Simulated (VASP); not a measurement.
A convergence study with VASP on GaAs (zinc blende): one setting is varied, all else stays as given below, so the limit is that of these other settings.

```xyz
2
Lattice="0.0000 2.8250 2.8250 2.8250 0.0000 2.8250 2.8250 2.8250 0.0000" Properties=species:S:1:pos:R:3 pbc="T T T"
Ga     0.0000     0.0000     0.0000
As     1.4125     1.4125     1.4125
```

The numbers are results of PBE GGA, VASP's PBE PAW potentials (set 64) (plane waves; VASP), not measurements. The tightest run used: 550 eV cut-off, 17×17×17 Γ-centred mesh, tetrahedra with Blöchl corrections, potentials Ga_d As.

The reference is 17×17×17 mesh, which took about 50 core-seconds. The timings are rough (shared machines, no repeats); factors under 2 mean little.

Of the settings 3×3×3 mesh; 4×4×4 mesh; 5×5×5 mesh; 6×6×6 mesh; 7×7×7 mesh; 8×8×8 mesh; 9×9×9 mesh; 10×10×10 mesh; 11×11×11 mesh; 12×12×12 mesh; 13×13×13 mesh; 14×14×14 mesh; 15×15×15 mesh; 16×16×16 mesh; 17×17×17 mesh, which is the lowest that keeps the difference from the reference in the stress, largest component (GPa) within 0.2 from there on, and what does it cost?

5×5×5 mesh; its cost over the reference is about 1/4.
```json
[
 {"setting": "3×3×3 mesh", "difference in the stress, largest component (GPa)": "1.20", "cost over the reference": "about 1/4"},
 {"setting": "4×4×4 mesh", "difference in the stress, largest component (GPa)": "0.24", "cost over the reference": "about 1/4"},
 {"setting": "5×5×5 mesh", "difference in the stress, largest component (GPa)": "0.01", "cost over the reference": "about 1/4"},
 {"setting": "6×6×6 mesh", "difference in the stress, largest component (GPa)": "0.04", "cost over the reference": "about 1/3"},
 {"setting": "7×7×7 mesh", "difference in the stress, largest component (GPa)": "0.04", "cost over the reference": "about 1/3"},
 {"setting": "8×8×8 mesh", "difference in the stress, largest component (GPa)": "0.03", "cost over the reference": "about 1/2"},
 {"setting": "9×9×9 mesh", "difference in the stress, largest component (GPa)": "0.02", "cost over the reference": "about 1/2"},
 {"setting": "10×10×10 mesh", "difference in the stress, largest component (GPa)": "0.01", "cost over the reference": "within a factor of 2"},
 {"setting": "11×11×11 mesh", "difference in the stress, largest component (GPa)": "0.01", "cost over the reference": "within a factor of 2"},
 {"setting": "12×12×12 mesh", "difference in the stress, largest component (GPa)": "0.01", "cost over the reference": "within a factor of 2"},
 {"setting": "13×13×13 mesh", "difference in the stress, largest component (GPa)": "0.00", "cost over the reference": "within a factor of 2"},
 {"setting": "14×14×14 mesh", "difference in the stress, largest component (GPa)": "0.00", "cost over the reference": "within a factor of 2"},
 {"setting": "15×15×15 mesh", "difference in the stress, largest component (GPa)": "0.00", "cost over the reference": "within a factor of 2"},
 {"setting": "16×16×16 mesh", "difference in the stress, largest component (GPa)": "0.00", "cost over the reference": "within a factor of 2"},
 {"setting": "17×17×17 mesh", "difference in the stress, largest component (GPa)": "0.00", "cost over the reference": "reference"}
]
```

Left out are rungs that failed or repeat a setting and relaxations that didn't move; long series are thinned to 24 rows.

The compound is GaAs in the zinc blende structure. The cell was not relaxed at this level.
